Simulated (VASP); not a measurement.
All values below come from PBE GGA with spin-orbit coupling, VASP's PBE PAW potentials (set 64) (plane waves; VASP).

The input files of a VASP run:

**POSCAR**
```
Pd
1
    0.0000000000     1.9919470000     1.9919470000
    1.9919470000     0.0000000000     1.9919470000
    1.9919470000     1.9919470000     0.0000000000
Pd
1
Direct
  0.0000000000   0.0000000000   0.0000000000
```

File KPOINTS:
```
Automatic mesh
0
Gamma
10 10 10
0 0 0
```

INCAR:
```
# general
SYSTEM         =  Pd
PREC           =  Accurate
ENCUT          =  300   # plane-wave cut-off (eV)
LREAL          =  .False.   # projection in real space or not
LASPH          =  .True.   # aspherical one-centre terms

# electronic loop
EDIFF          =  1E-6   # SCF stop (eV)
NELM           =  100   # most electronic steps
ALGO           =  Normal   # blocked Davidson
LMAXMIX        =  4   # l cut-off of mixed one-centre charges

# smearing
ISMEAR         =  0   # Gaussian
SIGMA          =  0.272   # width (eV)

# functional
GGA            =  PE   # PBE
GGA_COMPAT     =  .False.

# spin
LSORBIT        =  .True.
LNONCOLLINEAR  =  .True.

# ions
ISIF           =  2   # forces and stress, cell fixed

# output
LWAVE          =  .False.
LCHARG         =  .False.
LORBIT         =  11   # lm-projected
```

POTCAR, in this order: Pd (PBE.64 set). Program: vasp_ncl. The INCAR's line for the spin-polarised start is left out here.

The resulting files:

OSZICAR:
```
       N       E                     dE             d eps       ncg     rms          rms(c)
DAV:   1     0.375720495294E+02    0.37572E+02   -0.33961E+03  5896   0.597E+02
DAV:   2    -0.469624767936E+01   -0.42268E+02   -0.39534E+02  6528   0.175E+02
DAV:   3    -0.548411847936E+01   -0.78787E+00   -0.78268E+00  6456   0.251E+01
DAV:   4    -0.549020566651E+01   -0.60872E-02   -0.60865E-02  6456   0.231E+00
DAV:   5    -0.549030909583E+01   -0.10343E-03   -0.10343E-03  6772   0.296E-01    0.681E+00
DAV:   6    -0.530676323590E+01    0.18355E+00   -0.53291E-01  6108   0.934E+00    0.342E+00
DAV:   7    -0.530588726743E+01    0.87597E-03   -0.68241E-03  6656   0.101E+00    0.189E+00
DAV:   8    -0.530539786262E+01    0.48940E-03   -0.15319E-03  6176   0.499E-01    0.961E-01
DAV:   9    -0.530550729301E+01   -0.10943E-03   -0.52443E-04  6300   0.314E-01    0.505E-02
DAV:  10    -0.530555321433E+01   -0.45921E-04   -0.30256E-05  6660   0.640E-02    0.226E-02
DAV:  11    -0.530555069005E+01    0.25243E-05   -0.56804E-06  6172   0.310E-02    0.142E-02
DAV:  12    -0.530555153351E+01   -0.84346E-06   -0.97717E-07  5096   0.143E-02
   1 F= -.53055515E+01 E0= -.52729229E+01  d E =-.652572E-01  mag=    -0.0000     0.0000     0.0127
```

### OUTCAR
```
------------------------ aborting loop because EDIFF is reached ----------------------------------------
  FORCE on cell =-STRESS in cart. coord.  units (eV):
  Direction    XX          YY          ZZ          XY          YZ          ZX
  --------------------------------------------------------------------------------------
  Total       -0.4675687     -0.4675687     -0.4675812     -0.0000000      0.0000000      0.0000000
  in kB      -47.3906515    -47.3906515    -47.3919169     -0.0000028      0.0000000      0.0000000
  external PRESSURE =     -47.3910733 kB  Pullay stress =       0.0000000 kB
  volume of cell :       15.81
      direct lattice vectors                 reciprocal lattice vectors
     0.000000000  1.991947000  1.991947000    -0.251010695  0.251010695  0.251010695
     1.991947000  0.000000000  1.991947000     0.251010695 -0.251010695  0.251010695
     1.991947000  1.991947000  0.000000000     0.251010695  0.251010695 -0.251010695
 POSITION                                       TOTAL-FORCE (eV/Angst)
 -----------------------------------------------------------------------------------
      0.00000      0.00000      0.00000         0.000000     -0.000000      0.000000
 -----------------------------------------------------------------------------------
    total drift:                               -0.000000      0.000000      0.000000
  FREE ENERGIE OF THE ION-ELECTRON SYSTEM (eV)
  ---------------------------------------------------
  free  energy   TOTEN  =        -5.3055515335 eV

  energy  without entropy=       -5.2402943652  energy(sigma->0) =       -5.27292295

 total charge

# of ion       s       p       d       tot
------------------------------------------
    1        0.456   0.411   8.425   9.291

 magnetization (x)

# of ion       s       p       d       tot
------------------------------------------
    1        0.000   0.000   0.000   0.000

 magnetization (y)

# of ion       s       p       d       tot
------------------------------------------
    1        0.000   0.000   0.000   0.000

 magnetization (z)

# of ion       s       p       d       tot
------------------------------------------
    1       -0.000  -0.000   0.014   0.013

 Ion:    1  E_soc:     -0.0851559
```
(Selected blocks of OUTCAR.)

At this cut-off the stress carries a Pulay error, which pulls relaxed volumes low. The run has a spin-polarised start. Bulk Pd is a paramagnet, and the moment of 0.013 μB left here, at a wide smearing, is no sign of ferromagnetism.

The structure is fcc Pd from a computed database's entry, with the cell scaled, so the pressure isn't that of the database's own cell; how it stands against other phases isn't given here. The cell was not relaxed at this level. The run is one of a series of settings (GGA_COMPAT = .FALSE., ISPIN removed, LNONCOLLINEAR = .TRUE., LSORBIT = .TRUE., another spin-polarised start, program vasp_ncl against the base run), some of them coarse on purpose.
